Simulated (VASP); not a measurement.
Level of theory: PBEsol GGA, VASP's PBE PAW potentials (set 64) (plane waves; VASP 6.6.1).

VASP ran on this input.

**POSCAR**
```
Cd3HgSe4
4.3123240
  0.0000000000   0.7071068443   0.7071068443
  0.7071068443   0.0000000000   0.7071068443
  2.8262563973   2.8262563973   0.0021709797
Hg Se Cd
1 4 3
direct
  0.0004696492   0.0004696492   0.9996477631
  0.2483549621   0.2483549621   0.0637337785
  0.2500607285   0.2500607285   0.3124544537
  0.2504003855   0.2504003855   0.5621997108
  0.2518602940   0.2518602940   0.8111047795
  0.9986622303   0.9986622303   0.2510033273
  0.9999358135   0.9999358135   0.5000481399
  0.0002559370   0.0002559370   0.7498080472
```

**INCAR**
```
LWAVE = F
ICHARG = 11   # fixed density
GGA = PS   # PBEsol
PREC = Accurate
LMAXMIX = 6
LREAL = F   # projection in real space or not
ISMEAR = 0   # Gaussian
ENCUT = 400   # plane-wave cut-off (eV)
SYSTEM = Cd3HgSe4
SIGMA = 0.05   # width (eV)
ALGO = Normal   # blocked Davidson
LASPH = T   # aspherical one-centre terms
LORBIT = 11   # lm-projected
LCHARG = F
EDIFF = 1E-7   # SCF stop (eV)
NELM = 100
```

KPOINTS:
```
k-points along high-symmetry lines
12
Line-mode
Reciprocal
  0.000000   0.000000   0.000000 ! GAMMA
  0.000000   0.000000  -0.500000 ! T

  0.000000   0.000000  -0.500000 ! T
 -0.328125   0.328125  -0.500000 ! H_2

 -0.343750   0.328125  -0.187500 ! H_0
  0.000000   0.500000   0.500000 ! L

  0.000000   0.500000   0.500000 ! L
  0.000000   0.000000   0.000000 ! GAMMA

  0.000000   0.000000   0.000000 ! GAMMA
 -0.335938   0.335938   0.000000 ! S_0

 -0.335938   0.328125  -0.343750 ! S_2
 -0.500000   0.000000  -1.000000 ! F

 -0.500000   0.000000  -1.000000 ! F
  0.000000   0.000000   0.000000 ! GAMMA
```

POTCAR, in this order: Hg Se Cd (PBE.64 set). Program: vasp_std. Read from the step before: CHGCAR.

Output

**OSZICAR**
```
       N       E                     dE             d eps       ncg     rms          rms(c)
DAV:   1     0.450991799898E+03    0.45099E+03   -0.29970E+04  7240   0.122E+03
DAV:   2     0.783471569808E+01   -0.44316E+03   -0.43476E+03  8135   0.333E+02
DAV:   3    -0.189947581867E+02   -0.26829E+02   -0.26622E+02  8340   0.792E+01
DAV:   4    -0.193277705683E+02   -0.33301E+00   -0.33209E+00  8115   0.802E+00
DAV:   5    -0.193320264747E+02   -0.42559E-02   -0.42542E-02  8346   0.775E-01
DAV:   6    -0.193321120143E+02   -0.85540E-04   -0.85521E-04  8129   0.977E-02
DAV:   7    -0.193321148025E+02   -0.27882E-05   -0.27880E-05  8311   0.142E-02
DAV:   8    -0.193321149185E+02   -0.11592E-06   -0.11577E-06  6490   0.242E-03
DAV:   9    -0.193321149241E+02   -0.56925E-08   -0.56143E-08  5311   0.504E-04
   1 F= -.19332115E+02 E0= -.19329250E+02  d E =-.572966E-02
```

OUTCAR:
```
 val. band max:        1.0294382857   @ k =   0.0000   0.0000   0.0000

 cond. band min:       1.0926470704   @ k =   0.0000   0.0000  -0.0455



 k-point     1 :       0.0000    0.0000    0.0000
  band No.  band energies     occupation
      1     -11.8953      2.00000
      2     -11.6596      2.00000
      3     -11.6129      2.00000
      4     -11.4270      2.00000
      5      -7.0488      2.00000
      6      -7.0488      2.00000
      7      -7.0150      2.00000
      8      -7.0150      2.00000
      9      -7.0082      2.00000
     10      -6.9805      2.00000
     11      -6.9805      2.00000
     12      -6.8717      2.00000
     13      -6.7008      2.00000
     14      -6.7008      2.00000
     15      -6.6843      2.00000
     16      -6.6843      2.00000
     17      -6.6721      2.00000
     18      -6.6721      2.00000
     19      -6.5809      2.00000
     20      -5.6447      2.00000
     21      -5.6447      2.00000
     22      -5.3263      2.00000
     23      -5.0433      2.00000
     24      -5.0433      2.00000
     25      -3.7598      2.00000
     26      -2.1017      2.00000
     27      -1.6768      2.00000
     28       0.1099      2.00000
     29       0.1099      2.00000
     30       0.4163      2.00000
     31       0.4163      2.00000
     32       0.5681      2.00000
     33       0.5681      2.00000
     34       0.9565      1.99574
     35       0.9961      1.91819
     36       1.0294      1.57438
     37       1.0294      1.57411
     38       2.5914      0.00000
     39       3.0019      0.00000
     40       3.0747      0.00000
     41       6.5954      0.00000
     42       6.6964      0.00000
     43       6.7032      0.00000

 k-point     2 :       0.0000    0.0000   -0.0455
  band No.  band energies     occupation
      1     -11.8950      2.00000
      2     -11.6626      2.00000
      3     -11.6097      2.00000
      4     -11.4275      2.00000
      5      -7.0490      2.00000
      6      -7.0490      2.00000
...
```

The two band edges printed at the top don't give a gap: the 72 electrons would fill 36 bands, and bands 36 and 37 meet at Γ (1.0294 eV), both partly filled by the smearing. At this level the gap is zero.

The density is held fixed in this step, so its total energy and stress have no physical meaning. Unless said otherwise, spin-orbit coupling is left out, though it shifts the bands of the heavy elements here.

The structure was generated: Cd3HgSe4 was put into an ordered model structure (R3m), which need not be its known phase. It was relaxed first.
